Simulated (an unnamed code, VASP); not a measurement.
# Cross-check of AlB107N108 (regrown after partial melting: BN, (100)) between VASP and the unnamed code

Wanted: the spread between two codes on one cell, functional and k mesh. Of the first pair: The structure shown is the start of the unnamed-code relaxation below; VASP solves that cell, so the two are compared at the walk's first step.

Method: plane waves, with VASP 6.6.1 beside it; PBE, in the unnamed code.

## (1) The structure

The cell holds 216 atoms: 107 B, 108 N and 1 Al. Its edges and angles: a = 11.022 Å, b = 11.022 Å, c = 10.912 Å, α = 90.0°, β = 90.0°, γ = 90.0°. It derives from BN (zincblende BN). As first built, before any earlier steps moved the atoms or strained the cell (in the runner's words): A 3 x 3 x 3 block of zincblende BN (a = 3.674 A) with its (100) planes normal to z; the lower 33 % held fixed, the rest melted at 7000 K for 10 ps and cooled to 4660 K at 1000 K/ps with the ExTeP (Los et al., Phys. Rev. B 96, 184108 (2017)); then all atoms free for 3 ps at 4660 K, the cell's length along z at zero stress. . The structure's axis is c. Nearest the centre at fractional (0.496, 0.291, 0.517): Al216 at 0.00 Å, N147 at 1.59 Å, N109 at 1.59 Å, N110 at 1.59 Å, N144 at 1.59 Å, B2 at 2.58 Å, B61 at 2.58 Å, B39 at 2.58 Å.

## (2) the unnamed code: relaxation, PBE

The unnamed code runs on its default PAW (the set named soft_2) files.

The two programs are compared at the cell with which this relaxation starts, whose forces are those of its first step.

Contents of input.yaml:

```yaml
crystal:
  lattice:
    - [11.022, 0.0, 0.0]
    - [0.0, 11.022, 0.0]
    - [0.0, 0.0, 10.91235]
  atoms:
    - { symbol: B, position: [0.32956, 0.12423, 0.18397] }
    - { symbol: "N", position: [0.41291, 0.20756, 0.26738] }
    - { symbol: B, position: [0.32962, 0.29074, 0.35068] }
    - { symbol: "N", position: [0.4129, 0.37426, 0.43387] }
    - { symbol: B, position: [0.49617, 0.1242, 0.35066] }
    - { symbol: "N", position: [0.57954, 0.20759, 0.43398] }
    - { symbol: B, position: [0.49621, 0.2909, 0.18387] }
    - { symbol: "N", position: [0.57959, 0.37426, 0.26721] }
    - { symbol: B, position: [0.32961, 0.45742, 0.18402] }
    - { symbol: "N", position: [0.41296, 0.5408, 0.26722] }
    - { symbol: B, position: [0.32956, 0.62416, 0.35054] }
    - { symbol: "N", position: [0.41279, 0.70751, 0.43391] }
    - { symbol: B, position: [0.49632, 0.45757, 0.35058] }
    - { symbol: "N", position: [0.57957, 0.54093, 0.43385] }
    - { symbol: B, position: [0.49615, 0.62418, 0.18381] }
    - { symbol: "N", position: [0.57942, 0.7076, 0.26718] }
    - { symbol: B, position: [0.32941, 0.79089, 0.18385] }
    - { symbol: "N", position: [0.41275, 0.87422, 0.26718] }
    - { symbol: B, position: [0.32947, 0.95751, 0.35065] }
    - { symbol: "N", position: [0.41278, 0.04093, 0.43408] }
    - { symbol: B, position: [0.49611, 0.79091, 0.35051] }
    - { symbol: "N", position: [0.57934, 0.87427, 0.43395] }
    - { symbol: B, position: [0.49607, 0.95759, 0.18378] }
    - { symbol: "N", position: [0.5794, 0.04091, 0.26724] }
    - { symbol: B, position: [0.66273, 0.12423, 0.18384] }
    - { symbol: "N", position: [0.74616, 0.20753, 0.26718] }
    - { symbol: B, position: [0.66291, 0.29087, 0.35054] }
    - { symbol: "N", position: [0.7462, 0.37425, 0.43387] }
    - { symbol: B, position: [0.82948, 0.12422, 0.35056] }
    - { symbol: "N", position: [0.91286, 0.20757, 0.4339] }
    - { symbol: B, position: [0.82949, 0.2909, 0.18389] }
    - { symbol: "N", position: [0.91283, 0.37423, 0.26729] }
    - { symbol: B, position: [0.66287, 0.45764, 0.18388] }
    - { symbol: "N", position: [0.74618, 0.54103, 0.26715] }
    - { symbol: B, position: [0.66283, 0.6243, 0.35051] }
    - { symbol: "N", position: [0.74602, 0.70766, 0.43396] }
    - { symbol: B, position: [0.82949, 0.45761, 0.35046] }
    - { symbol: "N", position: [0.91275, 0.54096, 0.43388] }
    - { symbol: B, position: [0.82948, 0.62433, 0.18379] }
    - { symbol: "N", position: [0.91278, 0.70765, 0.26725] }
    - { symbol: B, position: [0.66269, 0.79097, 0.18384] }
    - { symbol: "N", position: [0.74601, 0.87427, 0.26725] }
    - { symbol: B, position: [0.66273, 0.95759, 0.35056] }
    - { symbol: "N", position: [0.74609, 0.04095, 0.43394] }
    - { symbol: B, position: [0.8294, 0.79098, 0.35062] }
    - { symbol: "N", position: [0.91273, 0.87429, 0.43395] }
    - { symbol: B, position: [0.82932, 0.95757, 0.18382] }
    - { symbol: "N", position: [0.91277, 0.04082, 0.26722] }
    - { symbol: B, position: [0.99614, 0.12415, 0.18395] }
    - { symbol: "N", position: [0.07949, 0.20745, 0.26731] }
    - { symbol: B, position: [0.99624, 0.29084, 0.35057] }
    - { symbol: "N", position: [0.07952, 0.37418, 0.4339] }
    - { symbol: B, position: [0.16284, 0.12418, 0.35067] }
    - { symbol: "N", position: [0.24617, 0.20751, 0.43402] }
    - { symbol: B, position: [0.16297, 0.29079, 0.18402] }
    - { symbol: "N", position: [0.24628, 0.37408, 0.26737] }
    - { symbol: B, position: [0.99621, 0.45756, 0.184] }
    - { symbol: "N", position: [0.07952, 0.54086, 0.26737] }
    - { symbol: B, position: [0.99615, 0.62428, 0.35058] }
    - { symbol: "N", position: [0.07942, 0.70761, 0.43391] }
    - { symbol: B, position: [0.1629, 0.45753, 0.35054] }
    - { symbol: "N", position: [0.24616, 0.54089, 0.43388] }
    - { symbol: B, position: [0.16282, 0.62421, 0.18398] }
    - { symbol: "N", position: [0.24619, 0.70753, 0.26726] }
    - { symbol: B, position: [0.99607, 0.79092, 0.18394] }
    - { symbol: "N", position: [0.0795, 0.8742, 0.26725] }
    - { symbol: B, position: [0.99609, 0.95753, 0.35058] }
    - { symbol: "N", position: [0.07947, 0.04087, 0.43397] }
    - { symbol: B, position: [0.16282, 0.79086, 0.35059] }
    - { symbol: "N", position: [0.24612, 0.87421, 0.43398] }
    - { symbol: B, position: [0.16279, 0.9576, 0.1839] }
    - { symbol: "N", position: [0.24618, 0.04092, 0.26729] }
    - { symbol: B, position: [0.32944, 0.12427, 0.51742] }
    - { symbol: "N", position: [0.41276, 0.20772, 0.60065] }
    - { symbol: B, position: [0.32933, 0.2911, 0.68393] }
    - { symbol: "N", position: [0.4126, 0.37448, 0.76724] }
    - { symbol: B, position: [0.49598, 0.12448, 0.68401] }
    - { symbol: "N", position: [0.57939, 0.20785, 0.76722] }
    - { symbol: Al, position: [0.49623, 0.29103, 0.51729] }
    - { symbol: "N", position: [0.57952, 0.37443, 0.60053] }
    - { symbol: B, position: [0.32932, 0.12436, 0.85051] }
    - { symbol: "N", position: [0.4127, 0.20768, 0.9338] }
    - { symbol: B, position: [0.32945, 0.29095, 0.01715] }
    - { symbol: "N", position: [0.41282, 0.37417, 0.10057] }
    - { symbol: B, position: [0.4961, 0.12439, 0.01707] }
    - { symbol: "N", position: [0.57946, 0.20768, 0.10051] }
    - { symbol: B, position: [0.496, 0.29119, 0.85049] }
    - { symbol: "N", position: [0.57935, 0.37442, 0.93392] }
    - { symbol: B, position: [0.32945, 0.4576, 0.51721] }
    - { symbol: "N", position: [0.41272, 0.54098, 0.60053] }
    - { symbol: B, position: [0.32929, 0.6243, 0.68389] }
    - { symbol: "N", position: [0.41258, 0.70764, 0.76729] }
    - { symbol: B, position: [0.49603, 0.45772, 0.68382] }
    - { symbol: "N", position: [0.57931, 0.54103, 0.76725] }
    - { symbol: B, position: [0.49611, 0.62428, 0.51721] }
    - { symbol: "N", position: [0.57928, 0.70765, 0.60062] }
    - { symbol: B, position: [0.32924, 0.45776, 0.85057] }
    - { symbol: "N", position: [0.41266, 0.54099, 0.93395] }
    - { symbol: B, position: [0.32938, 0.62427, 0.0173] }
    - { symbol: "N", position: [0.41275, 0.70762, 0.10053] }
    - { symbol: B, position: [0.49602, 0.45767, 0.01726] }
    - { symbol: "N", position: [0.57938, 0.54099, 0.10053] }
    - { symbol: B, position: [0.49595, 0.62432, 0.85056] }
    - { symbol: "N", position: [0.5793, 0.70767, 0.93387] }
    - { symbol: B, position: [0.32944, 0.79091, 0.51734] }
    - { symbol: "N", position: [0.41266, 0.87424, 0.6007] }
    - { symbol: B, position: [0.32927, 0.95762, 0.68398] }
    - { symbol: "N", position: [0.41263, 0.04102, 0.76728] }
    - { symbol: B, position: [0.49594, 0.79098, 0.68397] }
    - { symbol: "N", position: [0.57929, 0.87439, 0.76727] }
    - { symbol: B, position: [0.49604, 0.95762, 0.51739] }
    - { symbol: "N", position: [0.57938, 0.041, 0.6007] }
    - { symbol: B, position: [0.32923, 0.79102, 0.85063] }
    - { symbol: "N", position: [0.41263, 0.87441, 0.93387] }
    - { symbol: B, position: [0.32936, 0.95768, 0.01719] }
    - { symbol: "N", position: [0.41278, 0.04102, 0.10052] }
    - { symbol: B, position: [0.49598, 0.79096, 0.01716] }
    - { symbol: "N", position: [0.57938, 0.87435, 0.10047] }
    - { symbol: B, position: [0.49594, 0.95775, 0.85054] }
    - { symbol: "N", position: [0.57937, 0.04109, 0.93376] }
    - { symbol: B, position: [0.66279, 0.1243, 0.51735] }
    - { symbol: "N", position: [0.74612, 0.20771, 0.60063] }
    - { symbol: B, position: [0.6628, 0.29113, 0.68393] }
    - { symbol: "N", position: [0.74611, 0.3745, 0.76734] }
    - { symbol: B, position: [0.82938, 0.12441, 0.684] }
    - { symbol: "N", position: [0.91268, 0.20779, 0.76733] }
    - { symbol: B, position: [0.82951, 0.29097, 0.51725] }
    - { symbol: "N", position: [0.91278, 0.37434, 0.60058] }
    - { symbol: B, position: [0.66271, 0.12457, 0.85058] }
    - { symbol: "N", position: [0.74601, 0.20781, 0.93393] }
    - { symbol: B, position: [0.66273, 0.29115, 0.01722] }
    - { symbol: "N", position: [0.74615, 0.37439, 0.10058] }
    - { symbol: B, position: [0.82937, 0.1244, 0.01726] }
    - { symbol: "N", position: [0.91276, 0.20762, 0.10068] }
    - { symbol: B, position: [0.82944, 0.29116, 0.85068] }
    - { symbol: "N", position: [0.91282, 0.37444, 0.93403] }
    - { symbol: B, position: [0.66289, 0.45769, 0.51716] }
    - { symbol: "N", position: [0.74607, 0.54101, 0.60058] }
    - { symbol: B, position: [0.66262, 0.62433, 0.68393] }
    - { symbol: "N", position: [0.74593, 0.70771, 0.76729] }
    - { symbol: B, position: [0.82942, 0.45776, 0.68394] }
    - { symbol: "N", position: [0.9127, 0.54103, 0.76733] }
    - { symbol: B, position: [0.82932, 0.62432, 0.51731] }
    - { symbol: "N", position: [0.91264, 0.70767, 0.60065] }
    - { symbol: B, position: [0.66266, 0.45781, 0.85068] }
    - { symbol: "N", position: [0.746, 0.54108, 0.93397] }
    - { symbol: B, position: [0.6627, 0.62435, 0.01727] }
    - { symbol: "N", position: [0.74606, 0.70767, 0.10051] }
    - { symbol: B, position: [0.8295, 0.45775, 0.01729] }
    - { symbol: "N", position: [0.91283, 0.54099, 0.10062] }
    - { symbol: B, position: [0.82932, 0.6244, 0.85059] }
    - { symbol: "N", position: [0.91261, 0.70771, 0.93394] }
    - { symbol: B, position: [0.6627, 0.79099, 0.51725] }
    - { symbol: "N", position: [0.74597, 0.87434, 0.60065] }
    - { symbol: B, position: [0.66258, 0.9578, 0.68397] }
    - { symbol: "N", position: [0.74601, 0.04114, 0.76731] }
    - { symbol: B, position: [0.8292, 0.79106, 0.68399] }
    - { symbol: "N", position: [0.91257, 0.87442, 0.76733] }
    - { symbol: B, position: [0.82939, 0.95764, 0.51734] }
    - { symbol: "N", position: [0.91267, 0.04101, 0.60067] }
    - { symbol: B, position: [0.66259, 0.79105, 0.85058] }
    - { symbol: "N", position: [0.74594, 0.8744, 0.93388] }
    - { symbol: B, position: [0.66267, 0.95773, 0.01711] }
    - { symbol: "N", position: [0.74596, 0.04096, 0.10051] }
    - { symbol: B, position: [0.82932, 0.79099, 0.01716] }
    - { symbol: "N", position: [0.91266, 0.87428, 0.10057] }
    - { symbol: B, position: [0.82926, 0.95771, 0.85063] }
    - { symbol: "N", position: [0.91261, 0.0411, 0.93402] }
    - { symbol: B, position: [0.99609, 0.12427, 0.51729] }
    - { symbol: "N", position: [0.07939, 0.20765, 0.60065] }
    - { symbol: B, position: [0.99609, 0.29111, 0.68395] }
    - { symbol: "N", position: [0.07943, 0.3744, 0.76731] }
    - { symbol: B, position: [0.16261, 0.12432, 0.68401] }
    - { symbol: "N", position: [0.246, 0.20773, 0.76726] }
    - { symbol: B, position: [0.16277, 0.29091, 0.51729] }
    - { symbol: "N", position: [0.24606, 0.37437, 0.60055] }
    - { symbol: B, position: [0.99596, 0.12444, 0.85069] }
    - { symbol: "N", position: [0.07939, 0.2077, 0.93401] }
    - { symbol: B, position: [0.99616, 0.29101, 0.01746] }
    - { symbol: "N", position: [0.07957, 0.37424, 0.10075] }
    - { symbol: B, position: [0.16275, 0.12436, 0.01736] }
    - { symbol: "N", position: [0.24616, 0.20759, 0.10061] }
    - { symbol: B, position: [0.16267, 0.29103, 0.85064] }
    - { symbol: "N", position: [0.24602, 0.37434, 0.93391] }
    - { symbol: B, position: [0.99612, 0.45763, 0.51718] }
    - { symbol: "N", position: [0.07938, 0.54102, 0.60058] }
    - { symbol: B, position: [0.99596, 0.62437, 0.684] }
    - { symbol: "N", position: [0.07919, 0.70771, 0.76742] }
    - { symbol: B, position: [0.16271, 0.45769, 0.68394] }
    - { symbol: "N", position: [0.24593, 0.54114, 0.76731] }
    - { symbol: B, position: [0.16278, 0.6243, 0.5172] }
    - { symbol: "N", position: [0.24603, 0.70762, 0.6006] }
    - { symbol: B, position: [0.99609, 0.45779, 0.85067] }
    - { symbol: "N", position: [0.0794, 0.54099, 0.93403] }
    - { symbol: B, position: [0.99605, 0.62439, 0.01726] }
    - { symbol: "N", position: [0.07941, 0.70757, 0.10064] }
    - { symbol: B, position: [0.16277, 0.45758, 0.0174] }
    - { symbol: "N", position: [0.24622, 0.54085, 0.10069] }
    - { symbol: B, position: [0.1626, 0.62441, 0.8507] }
    - { symbol: "N", position: [0.24597, 0.70766, 0.93404] }
    - { symbol: B, position: [0.99599, 0.79093, 0.51733] }
    - { symbol: "N", position: [0.07932, 0.87427, 0.6007] }
    - { symbol: B, position: [0.99591, 0.95769, 0.684] }
    - { symbol: "N", position: [0.07927, 0.04106, 0.76736] }
    - { symbol: B, position: [0.16254, 0.79095, 0.68401] }
    - { symbol: "N", position: [0.24589, 0.87433, 0.76735] }
    - { symbol: B, position: [0.16275, 0.95758, 0.51734] }
    - { symbol: "N", position: [0.24601, 0.04096, 0.60072] }
    - { symbol: B, position: [0.99592, 0.79115, 0.85068] }
    - { symbol: "N", position: [0.07926, 0.8744, 0.93401] }
    - { symbol: B, position: [0.99596, 0.9577, 0.01731] }
    - { symbol: "N", position: [0.07941, 0.04095, 0.1006] }
    - { symbol: B, position: [0.16265, 0.79099, 0.01734] }
    - { symbol: "N", position: [0.24607, 0.87432, 0.10053] }
    - { symbol: B, position: [0.16256, 0.95777, 0.85066] }
    - { symbol: "N", position: [0.24598, 0.04108, 0.93397] }
kpoints:
  mp_grid: { grid: [1, 1, 1] }
hamiltonian:
  xc: pbe
scf:
  occupations: { method: gaussian, width: 0.05 }
output:
  forces: true
  eigenvalues: true
relax:
  f_tol: 0.05
  max_steps: 90
```

Run with:

```sh
dft run input.yaml --threads 4 --pin off --max-ram 8192MiB --backend cpu --events-out ev --progress --plain --runs-dir out
```

Numbers of over 12 decimals in the logs are rounded to 6 here.

The log of the run:

```text
Engine: dft, aarch64-unknown-linux-gnu
Pseudopotentials: kind: paw
Pseudopotential: B, paw, valence charge 3, recommended cutoff 420 eV (normal), B.paw
Pseudopotential: N, paw, valence charge 5, recommended cutoff 420 eV (normal), N.paw
Pseudopotential: Al, paw, valence charge 3, recommended cutoff 420 eV (normal), Al.paw
Functional definition: PBE
  parameter kappa = 0.804
  parameter beta = 0.066725
  exchange = pbe_x(kappa = kappa, mu = beta*pi^2/3)
  correlation = pbe_c(beta = beta)
Crystal: 216 atoms, lattice volume = 1325.681 Å³
Basis set: ecut = 420 eV, 25817 PW (Γ), exchange–correlation on 150×150×150 points (8 copies of the dense FFT grid, shifted against one another)
Bands: 648, of which v1, the nominal top of the filled ones, is band 432 counted from 1 (431 counted from 0)
Symmetry: 1 space group operations
Space group: P1 (ITA 1), of the structure as read, at distance tolerance 1.1e-4 Å
k-points: 1
Non-local potential: B, projectors of the file, l = 0: 2, l = 1: 2, l = 2: 1
Non-local potential: N, projectors of the file, l = 0: 2, l = 1: 2, l = 2: 1
Non-local potential: Al, projectors of the file, l = 0: 2, l = 1: 2, l = 2: 1
PAW form: soft (Blöchl's): semilocal exchange-correlation on the pseudo side does not see the compensation charge
PAW one-centre angular grid: B, 110 points (default); XC on 64 Gauss nodes
PAW one-centre angular grid: N, 110 points (default); XC on 64 Gauss nodes
PAW one-centre angular grid: Al, 110 points (default); XC on 64 Gauss nodes
Initial density: superposition of atomic densities (neutral atoms: chi_scale 0, normalization atom), corrected by the library's trained network
Initial wavefunctions: pseudopotential atomic-orbital guess
Functional: x = pbe(κ = 0.804, μ = 0.219515), c = pbe(β = 0.066725)
SCF iter   1: F=—  HF=-58939.879717 eV  |F-HF|=—  |Δ(HF+E_count)|=         —  Δρ=2.43e-3  dr2=9.44e-2  ethr=1.77e-3  ⟨swp⟩=6.0  Hψ=2690  notcnv=0  defer=124
preconditioner: auto → Resta (q_TF=auto, 2.540 Å⁻¹)  ε∞=4.0  [insulator: Δε(μ)=4.255 eV  Ē_g=17.267 eV  σ=0.050 eV  W_gap=1.00  n_scr=364 (ndim 8)  ℏωp=30.0 eV  f_vac=0.000  D(μ)=0.00/eV (n_scr^D=0)  ε∞_Penn≈4.0]
SCF iter   2: F=—  HF=-58939.873100 eV  |F-HF|=—  |Δ(HF+E_count)|=   6.62e-3  Δρ=1.06e-3  dr2=1.27e-2  ethr=1.09e-5  ⟨swp⟩=2.0  Hψ=1016  notcnv=0  defer=173
SCF iter   3: F=—  HF=-58939.873070 eV  |F-HF|=—  |Δ(HF+E_count)|=   2.99e-5  Δρ=4.15e-4  dr2=1.79e-3  ethr=1.47e-6  ⟨swp⟩=2.0  Hψ=765  notcnv=0  defer=173
SCF iter   4: F=—  HF=-58939.873501 eV  |F-HF|=—  |Δ(HF+E_count)|=   4.31e-4  Δρ=7.25e-5  dr2=4.40e-5  ethr=2.07e-7  ⟨swp⟩=2.0  Hψ=855  notcnv=0  defer=173
iter 5 did not close the SCF: its close was put off for the readings that it lacked (scf_convergence_deferred on its scf_iter line)
SCF iter   5: F=-58939.873523 eV  HF=-58939.873523 eV  |F-HF|=9.91e-8  |Δ(HF+E_count)|=   2.18e-5  Δρ=1.68e-5  dr2=2.48e-6  ethr=5.10e-9  ⟨swp⟩=2.0  Hψ=873  notcnv=0  defer=173
SCF iter   6: F=-58939.873524 eV  HF=-58939.873524 eV  |F-HF|=1.95e-7  |Δ(HF+E_count)|=   9.22e-7  Δρ=6.60e-6  dr2=4.18e-7  ethr=2.87e-10  ⟨swp⟩=15.0  Hψ=3805  notcnv=0
SCF 1 converged in 6 iterations: F = -58939.873524 eV  dr2 = 4.18e-7
[...]
relax step   1: F+E_penalty+E_count = -58939.87352378 eV  Δ(F+E_penalty+E_count) = +0.000e0 eV  max|allowed force component| = 5.819e0 eV/Å  Δτ_max = 0.0000 Å  (6 SCF iters, dr2 threshold 6.25e-5 eV, accepted)
[...]
SCF 2 converged in 5 iterations: F = -58942.519158 eV  dr2 = 5.40e-6
[...]
- { symbol: N, position: [0.579489, 0.874096, 0.767562] }
    - { symbol: B, position: [0.496070, 0.957202, 0.517269] }
    - { symbol: N, position: [0.579353, 0.040406, 0.600561] }
    - { symbol: B, position: [0.329224, 0.790805, 0.850874] }
    - { symbol: N, position: [0.412626, 0.873798, 0.934469] }
    - { symbol: B, position: [0.329222, 0.957394, 0.017459] }
    - { symbol: N, position: [0.412653, 0.040725, 0.100412] }
    - { symbol: B, position: [0.496070, 0.790982, 0.017269] }
    - { symbol: N, position: [0.579513, 0.873798, 0.100069] }
    - { symbol: B, position: [0.495820, 0.956590, 0.851658] }
    - { symbol: N, position: [0.579486, 0.040725, 0.934127] }
    - { symbol: B, position: [0.665862, 0.121189, 0.515404] }
    - { symbol: N, position: [0.746645, 0.207698, 0.600561] }
    - { symbol: B, position: [0.665856, 0.292915, 0.686925] }
    - { symbol: N, position: [0.748532, 0.374682, 0.769702] }
    - { symbol: B, position: [0.829653, 0.124210, 0.684058] }
    - { symbol: N, position: [0.912955, 0.207562, 0.767562] }
    - { symbol: B, position: [0.829850, 0.290981, 0.517269] }
    - { symbol: N, position: [0.912993, 0.374492, 0.600777] }
    - { symbol: B, position: [0.662841, 0.124210, 0.850779] }
    - { symbol: N, position: [0.746326, 0.207564, 0.934127] }
    - { symbol: B, position: [0.662947, 0.290981, 0.017269] }
    - { symbol: N, position: [0.746326, 0.374398, 0.100412] }
    - { symbol: B, position: [0.829657, 0.124134, 0.017079] }
    - { symbol: N, position: [0.913253, 0.207538, 0.100070] }
    - { symbol: B, position: [0.830461, 0.291231, 0.851658] }
    - { symbol: N, position: [0.913253, 0.374425, 0.934469] }
    - { symbol: B, position: [0.665862, 0.460774, 0.519135] }
[...]
- { symbol: B, position: [0.161682, 0.956594, 0.517513] }
    - { symbol: N, position: [0.243617, 0.038529, 0.600959] }
    - { symbol: B, position: [0.996069, 0.790982, 0.850714] }
    - { symbol: N, position: [0.079289, 0.874201, 0.934054] }
    - { symbol: B, position: [0.996070, 0.957541, 0.017269] }
    - { symbol: N, position: [0.079401, 0.040819, 0.100595] }
    - { symbol: B, position: [0.162629, 0.790981, 0.017269] }
    - { symbol: N, position: [0.245908, 0.874312, 0.100595] }
    - { symbol: B, position: [0.162449, 0.957362, 0.850895] }
    - { symbol: N, position: [0.245658, 0.040570, 0.934441] }
```

It took 2.5 min on 4 threads of Arm Neoverse V1, shared host; peak memory 2.3 GiB.

In the SCF lines HF is the Harris–Foulkes energy and dr2 the Hartree energy of the density residual, in eV; the loop may stop once dr2 is under the threshold and the program's other checks hold. Hψ counts applications of the Hamiltonian.

(Part 1 of 2 ends here.)

[Lines on the potential files, build, host, timing and source positions are cut from VASP's logs without a mark.]

[Logs are printed without paths, hosts, clocks, repeated set-up lines and the standing remarks that a program may print on its own settings, such as how far it seeks lower states.]

[Hosts, paths, dates, database ids (printed as entryN), source tags and the programs' standing remarks are cut or masked in the printed files.]

[VASP runs that did not converge can be left out without a line of their own.]
